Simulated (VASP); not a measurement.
All values below come from PBE GGA, VASP's PBE PAW potentials (set 64) (plane waves; VASP).

VASP ran on this input.

File KPOINTS:
```
Automatic mesh
0
Gamma
1 1 1
0 0 0
```

### POSCAR
```
C31NSi31
1
    8.7583314357     0.0000000000     0.0000000000
    0.0000000000     8.7583314357     0.0000000000
    0.0000000000     0.0000000000     8.7583314357
Si C N
31 31 1
Direct
  0.4972940702   0.9989854299   0.9989285362
  0.7499110261   0.2510112640   0.9994870990
  0.7489035686   0.0005297336   0.2514915001
  0.9988826541   0.9992384273   0.9990210354
  0.2487015567   0.2450445668   0.9985814303
  0.5035138979   0.4989799160   0.9997196477
  0.7499639907   0.7491358983   0.0006197363
  0.2490040534   0.9989327199   0.2473715247
  0.7494260575   0.4988441799   0.2538277786
  0.5016541656   0.0004238323   0.4989099490
  0.7491272080   0.2533347632   0.4990675068
  0.7500289613   0.0008794514   0.7491914279
  0.9989224516   0.4996633005   0.0009925123
  0.2495415383   0.7494073495   0.9994859420
  0.9997241247   0.2498789101   0.2498617624
  0.2498592555   0.4988761971   0.2533412081
  0.4999535250   0.7500975642   0.2498610072
  0.9991609279   0.0008769571   0.4999597584
  0.2495274077   0.2509125169   0.4999133784
  0.5038566414   0.4988335882   0.4993487944
  0.7504136994   0.7505586634   0.5003254269
  0.2490345100   0.9991683135   0.7487964709
  0.4999550138   0.2498653209   0.7496259263
  0.7506150120   0.5004773189   0.7501414016
  0.9995165387   0.7496901606   0.2507108719
  0.0002696996   0.5004222564   0.5005080779
  0.2507048985   0.7490703190   0.4998706044
  0.9995581928   0.2492437568   0.7495434494
  0.2510526635   0.4996507061   0.7489049983
  0.5007646700   0.7496817994   0.7494886354
  0.9999672471   0.7498369070   0.7499053963
  0.6380005238   0.1109759646   0.1094310909
  0.8728024630   0.3751684713   0.1275435400
  0.8728059973   0.1277302050   0.3749692748
  0.1236539580   0.1240074709   0.1242411086
  0.3582126546   0.3896420668   0.1080363222
  0.6252451130   0.6227413666   0.1278455964
  0.8751800863   0.8742975951   0.1246850839
  0.3594948292   0.1107769550   0.3881819562
  0.8758005067   0.6260953343   0.3760689009
  0.6251056814   0.1277044768   0.6227534492
  0.8759737046   0.3764686944   0.6258801878
  0.8756662770   0.1254233594   0.8737883506
  0.1241832624   0.6254507621   0.1244902076
  0.3743058570   0.8741236515   0.1242731689
  0.1246473726   0.3752786609   0.3756435522
  0.3779163286   0.6227118906   0.3750991987
  0.6252568546   0.8752607607   0.3751414920
  0.1237510336   0.1253693326   0.6256326353
  0.3775781257   0.3751669180   0.6227420843
  0.6261124166   0.6261404156   0.6257027224
  0.8750892625   0.8758639963   0.6250552779
  0.3742696235   0.1239949420   0.8734461292
  0.6257480306   0.3753526672   0.8744630235
  0.8752057286   0.6252821569   0.8754921850
  0.1242835668   0.8744116632   0.3755625585
  0.1255846693   0.6252433680   0.6251276983
  0.3747499247   0.8741981191   0.6251230108
  0.1244513751   0.3762726396   0.8744090350
  0.3745533926   0.6254681257   0.8741155323
  0.6255844496   0.8744396481   0.8742662979
  0.1246783363   0.8747868923   0.8746437458
  0.6419713671   0.3919303412   0.3919467883
```

**INCAR**
```
ALGO = Fast
EDIFF = 1E-6
ENCUT = 400
GGA = PE
ISMEAR = 0
ISPIN = 2
ISYM = 0
LASPH = .True.
LCHARG = .False.
LHYPERFINE = .True.
LORBIT = 11
LREAL = Auto
LWAVE = .True.
MAGMOM = 63*0.0317
NELECT = 252.0
NELM = 100
NELMIN = 4
NUPDOWN = 2
PREC = Normal
SIGMA = 0.05
SYSTEM = C31NSi31
```

POTCAR, in this order: Si C N (PBE.64 set). Program: vasp_gam. Read from the step before: WAVECAR.

Output

### OUTCAR
```
 ion  position               nearest neighbor table
   1  0.497  0.999  0.999-  32 1.85  45 1.89  53 1.89  61 1.91   5 3.06   8 3.08  14 3.08  22 3.09
                            30 3.09  17 3.10  23 3.10  12 3.11   7 3.11   3 3.12   2 3.13
   2  0.750  0.251  0.999-  32 1.84  54 1.89  33 1.90  43 1.91   6 3.06  13 3.08  24 3.09  28 3.09
                            23 3.10  15 3.10  12 3.10   4 3.10   9 3.11   3 3.11   1 3.13
   3  0.749  0.001  0.251-  32 1.85  48 1.88  34 1.89  38 1.92  10 3.06  18 3.09  21 3.09  17 3.09
                            15 3.10  11 3.10  25 3.11   7 3.11   4 3.11   2 3.11   1 3.12
   4  0.999  0.999  0.999-  38 1.89  62 1.89  43 1.89  35 1.90   5 3.07   8 3.09  31 3.09  12 3.09
                             7 3.09  28 3.09  22 3.10  14 3.10   2 3.10  25 3.10  15 3.11   3 3.11
   5  0.249  0.245  0.999-  36 1.86  35 1.88  53 1.88  59 1.92   1 3.06   8 3.07   4 3.07  22 3.07
                            28 3.09  23 3.10  15 3.10  29 3.12  13 3.12
   6  0.504  0.499  1.000-  36 1.85  54 1.88  37 1.89  60 1.93   2 3.06   7 3.08  24 3.08  23 3.09
                             9 3.10  30 3.10  17 3.10  29 3.12  14 3.12  16 3.14
   7  0.750  0.749  0.001-  55 1.89  38 1.89  61 1.90  37 1.91   6 3.08  13 3.09   4 3.09  24 3.09
                            17 3.09  25 3.09  30 3.10  31 3.10   3 3.11   1 3.11  12 3.12   9 3.12
   8  0.249  0.999  0.247-  39 1.85  45 1.89  35 1.89  56 1.91   5 3.07   1 3.08  14 3.08   4 3.09
                            25 3.09  17 3.10  15 3.10  27 3.11  18 3.11  10 3.12  19 3.12
   9  0.749  0.499  0.254-  63 1.80  33 1.89  37 1.89  40 1.90  11 3.04  20 3.04  26 3.08  21 3.09
                            15 3.09   6 3.10  17 3.10  25 3.10   2 3.11  13 3.11   7 3.12
  10  0.502  0.000  0.499-  39 1.85  48 1.88  41 1.89  58 1.92   3 3.06  21 3.09  12 3.09  17 3.09
                            23 3.10  11 3.10  30 3.10  27 3.11  22 3.11  19 3.11   8 3.12
  11  0.749  0.253  0.499-  63 1.80  41 1.89  34 1.89  42 1.91   9 3.04  20 3.04  24 3.09  26 3.09
                            23 3.10  15 3.10   3 3.10  10 3.10  28 3.10  18 3.11  12 3.11
  12  0.750  0.001  0.749-  52 1.89  43 1.90  61 1.90  41 1.91  28 3.08  18 3.09  10 3.09   4 3.09
                            23 3.09  21 3.09   2 3.10  30 3.10  31 3.10   1 3.11  11 3.11   7 3.12
  13  0.999  0.500  0.001-  44 1.89  55 1.90  59 1.90  33 1.91   2 3.08   7 3.09  15 3.09  24 3.09
                            25 3.09  14 3.10  31 3.10  28 3.11   9 3.11  16 3.12  29 3.12   5 3.12
  14  0.250  0.749  0.999-  45 1.89  44 1.89  60 1.89  62 1.90   1 3.08   8 3.08  31 3.09  29 3.10
                            13 3.10  22 3.10   4 3.10  17 3.10  30 3.10  25 3.10  16 3.12   6 3.12
  15  1.000  0.250  0.250-  34 1.89  33 1.89  35 1.90  46 1.90  13 3.09  18 3.09  16 3.09   9 3.09
                            11 3.10  19 3.10   3 3.10   2 3.10   8 3.10   5 3.10  26 3.10   4 3.11
  16  0.250  0.499  0.253-  36 1.85  46 1.88  47 1.89  44 1.93  19 3.06  27 3.08  26 3.08  15 3.09
                            20 3.10  25 3.10  17 3.10  13 3.12  14 3.12   6 3.14
  17  0.500  0.750  0.250-  47 1.89  37 1.89  45 1.90  48 1.90   7 3.09  27 3.09  10 3.09   3 3.09
                             8 3.10   1 3.10   9 3.10  20 3.10  14 3.10  21 3.10   6 3.10  16 3.10
  18  0.999  0.001  0.500-  52 1.89  49 1.90  56 1.90  34 1.91  28 3.08  12 3.09  22 3.09   3 3.09
                            21 3.09  15 3.09  19 3.10  25 3.10  31 3.10   8 3.11  11 3.11  27 3.12
  19  0.250  0.251  0.500-  39 1.84  46 1.89  50 1.90  49 1.91  16 3.06  29 3.08  26 3.09  28 3.09
                            15 3.10  23 3.10  18 3.10  22 3.10  20 3.11  10 3.11   8 3.12
  20  0.504  0.499  0.499-  63 1.80  50 1.89  47 1.89  51 1.90  11 3.04   9 3.04  24 3.08  21 3.09
                            23 3.09  16 3.10  17 3.10  30 3.10  19 3.11  29 3.11  27 3.12
  21  0.750  0.751  0.500-  51 1.89  40 1.89  52 1.89  48 1.90   9 3.09  20 3.09  10 3.09  25 3.09
                             3 3.09  30 3.09  18 3.09  31 3.09  12 3.09  24 3.10  26 3.10  17 3.10
  22  0.249  0.999  0.749-  58 1.89  62 1.89  49 1.89  53 1.89   5 3.07   1 3.09  31 3.09  18 3.09
                            27 3.09  28 3.09   4 3.10  14 3.10  19 3.10  30 3.10  23 3.11  10 3.11
  23  0.500  0.250  0.750-  41 1.89  50 1.89  53 1.90  54 1.90  29 3.09  12 3.09   6 3.09  20 3.09
                            11 3.10   2 3.10  19 3.10  10 3.10   1 3.10   5 3.10  24 3.10  22 3.11
  24  0.751  0.500  0.750-  42 1.89  54 1.89  51 1.89  55 1.89   6 3.08  20 3.08  11 3.09  31 3.09
                             2 3.09  30 3.09   7 3.09  13 3.09  26 3.09  21 3.10  28 3.10  23 3.10
  25  1.000  0.750  0.251-  40 1.88  56 1.89  38 1.90  44 1.90  21 3.09   8 3.09  26 3.09   7 3.09
                            13 3.09  27 3.10  18 3.10   9 3.10  16 3.10   4 3.10  14 3.10   3 3.11
  26  0.000  0.500  0.501-  42 1.89  46 1.89  40 1.89  57 1.90  16 3.08   9 3.08  11 3.09  19 3.09
                            31 3.09  25 3.09  27 3.09  29 3.09  24 3.09  21 3.10  28 3.10  15 3.10
  27  0.251  0.749  0.500-  57 1.89  58 1.89  56 1.90  47 1.91  16 3.08  29 3.09  22 3.09  26 3.09
                            17 3.09  30 3.09  25 3.10  31 3.10  10 3.11   8 3.11  18 3.12  20 3.12
  28  1.000  0.249  0.750-  43 1.88  49 1.88  42 1.89  59 1.91  12 3.08  18 3.08   5 3.09   4 3.09
                            22 3.09   2 3.09  19 3.09  24 3.10  26 3.10  11 3.10  13 3.11  29 3.11
  29  0.251  0.500  0.749-  60 1.89  57 1.90  59 1.90  50 1.91  19 3.08  27 3.09  23 3.09  26 3.09
                            30 3.09  14 3.10  31 3.10  28 3.11  20 3.11   6 3.12  13 3.12   5 3.12
  30  0.501  0.750  0.749-  51 1.88  61 1.89  58 1.90  60 1.90   1 3.09  21 3.09  24 3.09  27 3.09
                            29 3.09   7 3.10  12 3.10   6 3.10  20 3.10  14 3.10  22 3.10  10 3.10
  31  1.000  0.750  0.750-  62 1.89  55 1.90  57 1.90  52 1.90  22 3.09   4 3.09  24 3.09  26 3.09
                            21 3.09  14 3.09   7 3.10  27 3.10  12 3.10  18 3.10  13 3.10  29 3.10
  32  0.638  0.111  0.109-   2 1.84   1 1.85   3 1.85
  33  0.873  0.375  0.128-   9 1.89  15 1.89   2 1.90  13 1.91
  34  0.873  0.128  0.375-  11 1.89  15 1.89   3 1.89  18 1.91
  35  0.124  0.124  0.124-   5 1.88   8 1.89   4 1.90  15 1.90
  36  0.358  0.390  0.108-  16 1.85   6 1.85   5 1.86
  37  0.625  0.623  0.128-   6 1.89   9 1.89  17 1.89   7 1.91
  38  0.875  0.874  0.125-   4 1.89   7 1.89  25 1.90   3 1.92
  39  0.359  0.111  0.388-  19 1.84   8 1.85  10 1.85
  40  0.876  0.626  0.376-  25 1.88  21 1.89  26 1.89   9 1.90
  41  0.625  0.128  0.623-  11 1.89  23 1.89  10 1.89  12 1.91
  42  0.876  0.376  0.626-  26 1.89  24 1.89  28 1.89  11 1.91
  43  0.876  0.125  0.874-  28 1.88   4 1.89  12 1.90   2 1.91
...
```

File OSZICAR:
```
       N       E                     dE             d eps       ncg     rms          rms(c)
DAV:   1    -0.475714124300E+03   -0.47571E+03   -0.15889E-05   832   0.897E-03    0.577E-03
RMM:   2    -0.475714123523E+03    0.77651E-06   -0.52634E-06   543   0.413E-03    0.450E-03
RMM:   3    -0.475714123095E+03    0.42827E-06   -0.89316E-07   443   0.209E-03    0.115E-03
RMM:   4    -0.475714123103E+03   -0.82728E-08   -0.26510E-07   410   0.107E-03
   1 F= -.47571412E+03 E0= -.47571412E+03  d E =-.199389E-05  mag=     2.0000
```

**OUTCAR**
```
------------------------ aborting loop because EDIFF is reached ----------------------------------------
  FORCE on cell =-STRESS in cart. coord.  units (eV):
  Direction    XX          YY          ZZ          XY          YZ          ZX
  --------------------------------------------------------------------------------------
  Total      -14.0733749    -14.7969649    -14.0543931      3.1001969      3.0602960     -1.1092968
  in kB      -33.5617588    -35.2873544    -33.5164916      7.3932559      7.2981013     -2.6454174
  external PRESSURE =     -34.1218683 kB  Pullay stress =       0.0000000 kB
  volume of cell :      671.84
      direct lattice vectors                 reciprocal lattice vectors
     8.758331436  0.000000000  0.000000000     0.114176999  0.000000000  0.000000000
     0.000000000  8.758331436  0.000000000     0.000000000  0.114176999  0.000000000
     0.000000000  0.000000000  8.758331436     0.000000000  0.000000000  0.114176999
 POSITION                                       TOTAL-FORCE (eV/Angst)
 -----------------------------------------------------------------------------------
      4.35547      8.74945      8.74895         0.002350      0.000558     -0.000783
      6.56797      2.19844      8.75384        -0.004506      0.000254      0.001449
      6.55915      0.00464      2.20265        -0.004084      0.001927      0.008279
      8.74855      8.75166      8.74976        -0.004354      0.003896      0.003626
      2.17821      2.14618      8.74591        -0.004370      0.000565     -0.004463
      4.40994      4.37023      8.75588        -0.005267     -0.004273      0.000722
      6.56843      6.56118      0.00543        -0.001457      0.003544      0.005719
      2.18086      8.74898      2.16656         0.000288      0.000930     -0.005142
      6.56372      4.36904      2.22311        -0.002578     -0.005491     -0.000993
      4.39365      0.00371      4.36962         0.005201      0.004368     -0.001964
      6.56110      2.21879      4.37100         0.002398     -0.006200     -0.002495
      6.56900      0.00770      6.56167         0.001381      0.005728      0.000520
      8.74889      4.37622      0.00869         0.003998     -0.003453      0.001245
      2.18557      6.56356      8.75383         0.000185     -0.002730      0.002116
      8.75592      2.18852      2.18837         0.002366     -0.000059      0.005448
      2.18835      4.36932      2.21885        -0.005275      0.005250      0.003192
      4.37876      6.56960      2.18837         0.002950     -0.002398      0.004779
      8.75098      0.00768      4.37881         0.006432      0.004332      0.001821
      2.18544      2.19757      4.37841         0.004385      0.005100     -0.003490
      4.41294      4.36895      4.37346        -0.002801     -0.002361     -0.000568
      6.57237      6.57364      4.38202        -0.002342     -0.002574      0.000912
      2.18113      8.75105      6.55821         0.004505      0.007499     -0.008234
      4.37877      2.18840      6.56547         0.002535      0.004545     -0.000981
      6.57414      4.38335      6.56999        -0.003734     -0.009873     -0.003434
      8.75410      6.56603      2.19581        -0.001058      0.001185     -0.001447
      0.00236      4.38286      4.38362        -0.002293     -0.007426     -0.000857
      2.19576      6.56061      4.37803         0.004227      0.001453     -0.000951
      8.75446      2.18296      6.56475        -0.000025      0.003245     -0.003551
      2.19880      4.37611      6.55916         0.000080     -0.003474     -0.002780
      4.38586      6.56596      6.56427         0.000846      0.002116     -0.005776
      8.75804      6.56732      6.56792        -0.003480     -0.001096     -0.008171
      5.58782      0.97196      0.95843         0.001693     -0.005510      0.008729
      7.64429      3.28585      1.11707         0.003967     -0.001288      0.004382
      7.64432      1.11870      3.28411         0.003995     -0.001015      0.002435
      1.08300      1.08610      1.08814        -0.002255     -0.001290      0.002070
      3.13735      3.41261      0.94622        -0.008898      0.015886     -0.013150
      5.47610      5.45418      1.11971        -0.001570      0.004300      0.002633
      7.66512      7.65739      1.09203        -0.000269     -0.005162      0.000652
      3.14857      0.97022      3.39983         0.007594      0.002275     -0.007173
      7.67055      5.48355      3.29374        -0.003044     -0.000592     -0.001210
      5.47488      1.11848      5.45428        -0.001420     -0.001764      0.007575
      7.67207      3.29724      5.48167        -0.000867     -0.000249      0.000141
      7.66938      1.09850      7.65293        -0.005131     -0.002400      0.001768
      1.08764      5.47791      1.09033        -0.007132      0.005845     -0.003607
      3.27829      7.65586      1.08843         0.002424     -0.007060      0.001718
      1.09170      3.28681      3.29001        -0.001551      0.002507     -0.000824
      3.30992      5.45392      3.28524         0.003291      0.003941      0.000026
      5.47621      7.66582      3.28561         0.002439     -0.006616     -0.000271
      1.08385      1.09803      5.47950         0.003604      0.000666     -0.004367
      3.30695      3.28584      5.45418         0.006305     -0.004902      0.006388
      5.48370      5.48395      5.48011         0.001292     -0.003504     -0.001814
      7.66432      7.67111      5.47444        -0.004397      0.003631     -0.003355
      3.27798      1.08599      7.64993         0.001741     -0.001128      0.004308
      5.48051      3.28746      7.65884        -0.003211      0.000572      0.007538
      7.66534      5.47643      7.66785        -0.006149     -0.004717      0.007693
      1.08852      7.65839      3.28930         0.000723     -0.002872      0.002815
      1.09991      5.47609      5.47508         0.005541     -0.003078     -0.004629
      3.28218      7.65652      5.47503         0.000755      0.000972      0.001085
      1.08999      3.29552      7.65836        -0.001469      0.003418     -0.000376
      3.28046      5.47806      7.65579        -0.002420      0.004401     -0.003785
      5.47908      7.65863      7.65711         0.003511     -0.001300      0.001506
      1.09197      7.66167      7.66042         0.004930      0.005476      0.003307
      5.62260      3.43266      3.43280        -0.000524     -0.004527     -0.005958
 -----------------------------------------------------------------------------------
    total drift:                                0.003520      0.029859      0.003201
  FREE ENERGIE OF THE ION-ELECTRON SYSTEM (eV)
  ---------------------------------------------------
  free  energy   TOTEN  =      -475.7141231033 eV

  energy  without entropy=     -475.7141211094  energy(sigma->0) =     -475.71412211

 total charge

# of ion       s       p       d       tot
------------------------------------------
    1        0.699   0.973   0.000   1.672
    2        0.699   0.974   0.000   1.673
    3        0.699   0.969   0.000   1.668
    4        0.698   0.962   0.000   1.660
    5        0.700   0.974   0.000   1.674
    6        0.700   0.971   0.000   1.671
    7        0.698   0.955   0.000   1.653
    8        0.699   0.973   0.000   1.672
    9        0.691   0.941   0.000   1.632
   10        0.699   0.969   0.000   1.668
   11        0.691   0.941   0.000   1.632
   12        0.697   0.955   0.000   1.652
   13        0.698   0.957   0.000   1.654
   14        0.698   0.963   0.000   1.661
   15        0.697   0.961   0.000   1.658
   16        0.700   0.971   0.000   1.671
   17        0.697   0.961   0.000   1.658
   18        0.697   0.955   0.000   1.652
   19        0.699   0.974   0.000   1.673
   20        0.691   0.941   0.000   1.632
   21        0.698   0.963   0.000   1.661
...
```
(Selected blocks of OUTCAR.)

At this cut-off the stress carries a Pulay error, which pulls relaxed volumes low. The cell is charged, with a uniform compensating background.  The supercell is sampled at Γ alone, which is coarse: total energies, pressure and levels can be off, energies of defects by several tenths of an eV.

The cell is a supercell with a defect, built from SiC (zinc blende): N_C-vac_Si (nitrogen on a carbon site next to a silicon vacancy), charge +1. NUPDOWN = 2 holds it in a triplet, which needn't be its ground state: the highest filled spin-up level (8.03 eV) lies above the lowest empty spin-down level (7.87 eV).
